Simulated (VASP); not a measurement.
Gap of InAs–AlAs alloys in 8-atom cells, x being the share of AlAs; each cell is relaxed with PBE and its gap taken from mBJ (TB09) in VASP (PAW), on the k-mesh of the cell's folded zone, which can miss an indirect minimum and then reads high; PBE's lattice is too wide, which lowers direct gaps. One ordered arrangement stands for each x, so ordering effects are part of the numbers. Spin-orbit coupling is left out.

```tsv
x	gap (eV)
0	0.349
0.25	0.871
0.75	1.955
1	2.228
```

Fit E(x) = (1 − x)E(0) + xE(1) − b x(1 − x) and predict the gap at x = 0.5.

Least squares over the inner rows gives b = -0.66 eV, and so 1.288 − -0.66 × 0.2500 = 1.45 eV. The run gave 1.32 eV, -0.14 eV from the curve; one bowing parameter doesn't describe this series, as where valleys cross or ordering matters.

Runs of the series that failed, ran out of time, didn't relax or are held back are left out.
